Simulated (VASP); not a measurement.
Input of a VASP 6.6.1 run:

INCAR

```
SYSTEM = B9CN9O2
  PREC = Accurate
  ENCUT = 520
  EDIFF = 1E-6
  ISMEAR = 0
  SIGMA = 0.05
  LREAL = Auto
  LASPH = .True.
  NELM = 100
  ALGO = Fast
  ISIF = 2
  LWAVE = .False.
  LCHARG = .True.
  GGA = PS
  LELF = .True.
  LVHAR = .True.
  NBANDS = 60
```

The input KPOINTS:

```
regular mesh
0
Gamma
  2 2 1
  0 0 0
```

Contents of POSCAR:

```
B9CN9O2
1.0
    7.5300000000      0.0000000000      0.0000000000
   -3.7650000000      6.5211710000      0.0000000000
    0.0000000000      0.0000000000     11.0000000000
B N C O
9 9 1 2
Direct
    0.0017922076     -0.0076012422      0.0761345455
    0.0016355192      0.3255050358      0.0758143636
    0.0016352826      0.6587096091      0.0759834545
    0.3349812233     -0.0077047512      0.0759260000
    0.3349604255      0.3254932281      0.0756578182
    0.3349371123      0.6587815287      0.0759570000
    0.6682590724     -0.0077697702      0.0760016364
    0.6682153865      0.3254969085      0.0758797273
    0.6680817607      0.6586609982      0.0761742727
    0.2238517035      0.1033135000      0.0754157273
    0.2238297217      0.4366246492      0.0757748182
    0.2238168034      0.7699422389      0.0761022727
    0.5571618848      0.1032900379      0.0758352727
    0.5571501633      0.4366116147      0.0755371818
    0.5571693960      0.7699502129      0.0761003636
    0.8904990555      0.1032799171      0.0759568182
    0.8905083812      0.4366103879      0.0757165455
    0.8905134357      0.7699514397      0.0769492727
    0.9340306718      0.7475795375      0.3902497273
    1.0735765504      0.9145998472      0.3908382727
    0.7945818699      0.5804997293      0.3901770909
```

Potentials or basis: VASP PAW PBE potentials, release 64 (B, N, C, O).

The run is started by

```console
$ cat potpaw_PBE.64/B/POTCAR potpaw_PBE.64/N/POTCAR potpaw_PBE.64/C/POTCAR potpaw_PBE.64/O/POTCAR > POTCAR
$ mpirun -np 1 vasp_std > vasp.out
```

**Question.** Predict the largest force.

**Answer.** 0.692 eV/Å.

**Question.** What does it give for the band gap on the k mesh?

**Answer.** 4.38 eV, direct.

Forces on the atoms (eV/Å):
```
B    0.000  0.002 -0.001
B    0.000 -0.001  0.002
B    0.001  0.001 -0.007
B    0.000  0.004  0.001
B    0.002 -0.001  0.002
B    0.001  0.001  0.002
B    0.001  0.001  0.000
B   -0.002 -0.001  0.001
B   -0.001 -0.001 -0.001
N    0.000  0.000 -0.001
N    0.000  0.001 -0.001
N    0.000  0.000  0.002
N    0.001  0.001 -0.001
N    0.000  0.002 -0.002
N    0.000  0.001  0.001
N    0.000  0.000  0.000
N    0.000  0.000  0.001
N    0.000  0.001  0.006
C    0.003 -0.007 -0.008
O    0.246  0.642  0.003
O   -0.252 -0.645  0.000
```

Caveat: the k mesh is coarse (spacing up to 0.48 Å⁻¹), so the values aren't converged; the standard files for N, O and F lose accuracy on very short bonds; the PAW data sets were made with another functional, which shifts forces and pressure a little.

Run time: the PBEsol single point behind this (21 atoms in its input) took 6.7 min on one MPI rank of AMD EPYC 7R43 (Zen 3). The host was shared with other jobs.
